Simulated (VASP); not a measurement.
# NaI in VASP: a PBE single point

Runs: PBE. This is a trial cell built on a prototype, not taken from a measured structure, and it needn't be the compound's ground state.

Code: VASP 6.6.1. PAW datasets, plane waves. No spin polarisation and no zero-point or thermal motion; the cell was built from a prototype and may be hypothetical.

**1. Starting point**

Space group P1 (No. 1), triclinic; conventional cell a = 5.394 Å, b = 5.404 Å, c = 6.576 Å, α = 89.6°, β = 88.7°, γ = 60.6°, 41.75 Å³ an atom. Around Na lie 5 I at 3.05–3.37 Å; around Na lie 5 I at 3.09–3.30 Å; around I lie 5 Na at 3.09–3.37 Å; around I lie 5 Na at 3.05–3.30 Å.

Coordinates:

```xyz
4
Lattice="5.4040 0.0329 -0.0177 -2.6735 4.6841 0.0601 -0.0211 0.0706 6.5754" Properties=species:S:1:pos:R:3 pbc="T T T"
Na   -0.0001    3.1495    6.1310
Na    2.7046    1.6818    2.8903
I    -0.0174    3.1872    2.9198
I     2.6683    1.6660    6.1650
```

**2. PBE**

The input, INCAR:

```
ENCUT = 520.000000
SIGMA = 0.020000
EDIFF = 1.00e-07
GGA = PE
PREC = Accurate
IBRION = -1
ISIF = 2
ISMEAR = -1
NBANDS = 22
NELM = 120
NSW = 0
LASPH = .TRUE.
LCHARG = .TRUE.
LELF = .TRUE.
LWAVE = .FALSE.
LREAL = .FALSE.
```

The input, KPOINTS:

```
KPOINTS created by Atomic Simulation Environment
0
Gamma
4 4 4
0 0 0
```

The input, POSCAR:

```
Na I
 1.0000000000000000
     5.4039999999999999    0.0329000000000000   -0.0177000000000000
    -2.6735000000000002    4.6840999999999999    0.0601000000000000
    -0.0211000000000000    0.0706000000000000    6.5754000000000001
 Na  I
   2   2
Cartesian
 -0.0000565800000003  3.1495031700000000  6.1309908900000005
  2.7045548299999997  1.6817796700000001  2.8903037100000000
 -0.0174111300000001  3.1872324599999997  2.9197892800000003
  2.6683383200000002  1.6660249599999999  6.1650401400000003
```

Potentials: the recommended PBE PAW datasets, 28 valence electrons in the neutral cell.

Command:

```
mpirun -np 1 vasp_std
```

Standard output, without the iteration lines:

```text
POSCAR found type information on POSCAR NaI
 POSCAR found :  2 types and       4 ions
 LDA part: xc-table for (Slater+PW92), standard interpolation
 POSCAR, INCAR and KPOINTS ok, starting setup
 FFT: planning ... GRIDC
 FFT: planning ... GRID_SOFT
 FFT: planning ... GRID
 WAVECAR not read
 entering main loop
```

OSZICAR:

```text
N       E                     dE             d eps       ncg     rms          rms(c)
DAV:   1     0.214012016523E+03    0.21401E+03   -0.12702E+04  1592   0.112E+03
DAV:   2     0.794088708480E+01   -0.20607E+03   -0.19768E+03  1876   0.270E+02
DAV:   3    -0.102904871894E+02   -0.18231E+02   -0.18158E+02  2014   0.889E+01
DAV:   4    -0.108270529357E+02   -0.53657E+00   -0.53629E+00  1922   0.161E+01
DAV:   5    -0.108460412420E+02   -0.18988E-01   -0.18988E-01  2284   0.289E+00    0.230E+00
DAV:   6    -0.106651179603E+02    0.18092E+00   -0.24255E-01  1842   0.215E+00    0.159E+00
DAV:   7    -0.106432445669E+02    0.21873E-01   -0.20201E-01  1890   0.179E+00    0.932E-01
DAV:   8    -0.106570977120E+02   -0.13853E-01   -0.18752E-02  1674   0.834E-01    0.330E-01
DAV:   9    -0.106567538333E+02    0.34388E-03   -0.62741E-04  1872   0.186E-01    0.770E-02
DAV:  10    -0.106574171973E+02   -0.66336E-03   -0.76345E-04  1644   0.166E-01    0.257E-02
DAV:  11    -0.106574352360E+02   -0.18039E-04   -0.43942E-05  1950   0.516E-02    0.911E-03
DAV:  12    -0.106574461187E+02   -0.10883E-04   -0.12164E-05  1632   0.257E-02    0.268E-03
DAV:  13    -0.106574472530E+02   -0.11343E-05   -0.95352E-07  1704   0.655E-03    0.143E-03
DAV:  14    -0.106574472184E+02    0.34613E-07   -0.14980E-07  1554   0.205E-03
   1 F= -.10657447E+02 E0= -.10657447E+02  d E =-.345408E-11
```

OUTCAR, selected sections:

```text
k-points           NKPTS =     36   k-points in BZ     NKDIM =     36   number of bands    NBANDS=     22

   NELECT =      28.0000    total number of electrons

   dimension x,y,z NGX =    40 NGY =   40 NGZ =   50
   dimension x,y,z NGXF=    80 NGYF=   80 NGZF=  100

  energy-cutoff  :      520.00
  volume of cell :      167.00
      direct lattice vectors                 reciprocal lattice vectors
     5.404000000  0.032900000 -0.017700000     0.184405528  0.105258329 -0.000538413
    -2.673500000  4.684100000  0.060100000    -0.001302882  0.212773916 -0.002288732
    -0.021100000  0.070600000  6.575400000     0.000508301 -0.001661441  0.152101473

 k-points in reciprocal lattice and weights: KPOINTS created by Atomic Simulation Env
   0.00000000  0.00000000  0.00000000       0.016
   0.25000000 -0.00000000  0.00000000       0.031
   0.50000000 -0.00000000  0.00000000       0.016
   0.00000000  0.25000000  0.00000000       0.031
   0.25000000  0.25000000  0.00000000       0.031
   0.50000000  0.25000000  0.00000000       0.031
  -0.25000000  0.25000000  0.00000000       0.031
   0.00000000  0.50000000  0.00000000       0.016
[... 28 more k-points ...]

 E-fermi :   0.0359

 k-point     1 :       0.0000    0.0000    0.0000
  band No.  band energies     occupation
      1     -22.9170      2.00000
      2     -22.9142      2.00000
      3     -22.9128      2.00000
      4     -22.9121      2.00000
      5     -22.9089      2.00000
      6     -22.9068      2.00000
      7     -11.2839      2.00000
      8     -10.9594      2.00000
      9      -2.0653      2.00000
     10      -1.3212      2.00000
     11      -1.2844      2.00000
     12      -0.8116      2.00000
     13      -0.7816      2.00000
     14      -0.4073      2.00000
     15       3.1008      0.00000
     16       4.2788      0.00000
     17       6.3536      0.00000
     18       6.4682      0.00000
     19       7.3004      0.00000
     20       7.3301      0.00000
     21       7.4903      0.00000
     22       7.5177      0.00000

 k-point     2 :       0.2500   -0.0000    0.0000
  band No.  band energies     occupation
      1     -22.9171      2.00000
      2     -22.9148      2.00000
      3     -22.9126      2.00000
      4     -22.9122      2.00000
      5     -22.9094      2.00000
      6     -22.9071      2.00000
      7     -11.2238      2.00000
      8     -10.9799      2.00000
      9      -1.8758      2.00000
     10      -1.6157      2.00000
     11      -1.4235      2.00000
     12      -1.1624      2.00000
     13      -0.7565      2.00000
     14      -0.6326      2.00000
     15       4.0588      0.00000
     16       4.8084      0.00000
     17       5.7611      0.00000
     18       6.6220      0.00000
     19       6.8607      0.00000
     20       7.0825      0.00000
     21       7.1251      0.00000
     22       8.1122      0.00000

 k-point     3 :       0.5000   -0.0000    0.0000
  band No.  band energies     occupation
      1     -22.9172      2.00000
      2     -22.9153      2.00000
      3     -22.9126      2.00000
      4     -22.9121      2.00000
      5     -22.9098      2.00000
      6     -22.9073      2.00000
      7     -11.1371      2.00000
      8     -11.0266      2.00000
      9      -1.8978      2.00000
     10      -1.5710      2.00000
     11      -1.5205      2.00000
     12      -1.4039      2.00000
     13      -1.0247      2.00000
     14      -0.7175      2.00000
     15       4.6466      0.00000
     16       4.9681      0.00000
     17       6.0624      0.00000
     18       6.3596      0.00000
     19       6.5743      0.00000
     20       7.7099      0.00000
     21       8.6223      0.00000
     22       8.8871      0.00000

 k-point     4 :       0.0000    0.2500    0.0000
  band No.  band energies     occupation
      1     -22.9174      2.00000
      2     -22.9144      2.00000
      3     -22.9128      2.00000
      4     -22.9124      2.00000
      5     -22.9090      2.00000
      6     -22.9070      2.00000
      7     -11.2243      2.00000
      8     -10.9804      2.00000
      9      -1.8749      2.00000
     10      -1.5846      2.00000
     11      -1.4543      2.00000
     12      -1.1384      2.00000
     13      -0.7727      2.00000
     14      -0.6444      2.00000
     15       4.0578      0.00000
     16       4.7996      0.00000
     17       5.7468      0.00000
     18       6.6522      0.00000
     19       6.8370      0.00000
     20       7.0673      0.00000
     21       7.1578      0.00000
     22       8.1764      0.00000

 k-point     5 :       0.2500    0.2500    0.0000
  band No.  band energies     occupation
      1     -22.9176      2.00000
      2     -22.9149      2.00000
      3     -22.9129      2.00000
      4     -22.9122      2.00000
      5     -22.9094      2.00000
      6     -22.9073      2.00000
      7     -11.1386      2.00000
      8     -11.0262      2.00000
      9      -1.8139      2.00000
     10      -1.6004      2.00000
     11      -1.5599      2.00000
     12      -1.3624      2.00000
     13      -1.0091      2.00000
     14      -0.8352      2.00000
     15       5.1978      0.00000
     16       5.4326      0.00000
     17       5.4815      0.00000
     18       5.6695      0.00000
     19       7.2036      0.00000
     20       7.4491      0.00000
     21       8.1406      0.00000
     22       8.5128      0.00000

 k-point     6 :       0.5000    0.2500    0.0000
  band No.  band energies     occupation
      1     -22.9175      2.00000
      2     -22.9151      2.00000
      3     -22.9126      2.00000
      4     -22.9121      2.00000
      5     -22.9099      2.00000
      6     -22.9073      2.00000
      7     -11.1345      2.00000
      8     -11.0272      2.00000
      9      -1.8288      2.00000
     10      -1.6303      2.00000
     11      -1.5472      2.00000
     12      -1.3449      2.00000
     13      -1.0232      2.00000
     14      -0.8195      2.00000
     15       5.1944      0.00000
     16       5.4150      0.00000
     17       5.4740      0.00000
     18       5.6694      0.00000
     19       7.1935      0.00000
     20       7.3809      0.00000
     21       8.1839      0.00000
     22       8.5177      0.00000

[... the tables of k-points 7 to 36 left out ...]

  Total        0.5355771      0.0813661      0.0016236     -0.0889232     -0.1253082      0.0407980
  in kB        5.1382827      0.7806196      0.0155771     -0.8531218     -1.2021966      0.3914127
  external PRESSURE =       1.9781598 kB  Pullay stress =       0.0000000 kB

 POSITION                                       TOTAL-FORCE (eV/Angst)
 -----------------------------------------------------------------------------------
     -0.00006      3.14950      6.13099        -0.064771      0.093559      0.053073
      2.70455      1.68178      2.89030        -0.018696     -0.065729     -0.014765
     -0.01741      3.18723      2.91979         0.011423      0.056464     -0.061298
      2.66834      1.66602      6.16504         0.072044     -0.084295      0.022990
 -----------------------------------------------------------------------------------
    total drift:                                0.000286     -0.000003      0.000673

  FREE ENERGIE OF THE ION-ELECTRON SYSTEM (eV)
  ---------------------------------------------------
  free  energy   TOTEN  =       -10.6574472184 eV

  energy  without entropy=      -10.6574472184  energy(sigma->0) =      -10.65744722
```

Wall time 90 s (1 MPI rank of Intel Xeon Platinum 8488C, shared host); peak memory 0.33 GiB.

Gap with PBE: 3.51 eV, direct (Γ) among the points of the k mesh. Pressure: 0.20 GPa, and the largest force is 0.126 eV/Å, on atom 1 (Na).

Density in a lattice plane of the grid's cell (edges 5.40 and 6.58 Å, at 0.337 of the third edge), which holds Na and I.

Ten even steps from ' ' (-0.48 e/Å³) to '@' (10.03 e/Å³):
```
                    ....        ....    
                    ....        ..      
                      ....  ......      
                        ........        
                                        
                                        
                                        
                                        
                          ....          
                      ..--++==::        
                      ..**@@@@==..      
                      ..==%%##--..      
                        ..::::..        
                                        
                                        
                                        
                                        
                                        
                      ..........        
                    ....      ....      
```
Columns run along the first of these edges and rows up along the second, over one cell in 20 and 20 even steps from the bottom left corner. Atoms in the plane (fractional): Na at (0.67, 0.44), I at (0.66, 0.94).

ELF in the same plane.

Ten even steps from '0' (0.01) to '9' (0.88):
```
62000037999975689998
62000037999976789998
51000036899999999997
20000014789999999986
00000001468999999752
00000000135788876420
01222100001121111000
23555431000000000000
46777653100023220002
67888775200331232002
67888875101310023002
67888875100320033002
56777764100133331002
24566542000001000001
01333210000000000000
00011000013455554210
00000000257899998641
10000013589999999874
41000025899999999987
62000037999988899998
```
Columns run along the first of these edges and rows up along the second, over one cell in 20 and 20 even steps from the bottom left corner. Atoms in the plane (fractional): Na at (0.67, 0.44), I at (0.66, 0.94).

Both are smooth fields of the valence electrons: close to the nuclei they are not physical.

Maxima of ELF outside the ion cores: 0.89 in the shell around I, 1.0 Å from I.

**3. Summary**

```
level  gap (eV)  pressure (GPa)  largest force (eV/Å)
  PBE     3.51*            0.20                 0.126
```

A star marks a gap among the mesh's points alone.

Spin-orbit coupling is left out, though the cell holds I (Z = 53); in an element this heavy it can shift bands and gaps by tenths of an eV. Forces up to 0.13 eV/Å (PBE) show atoms off their equilibrium places at that level.
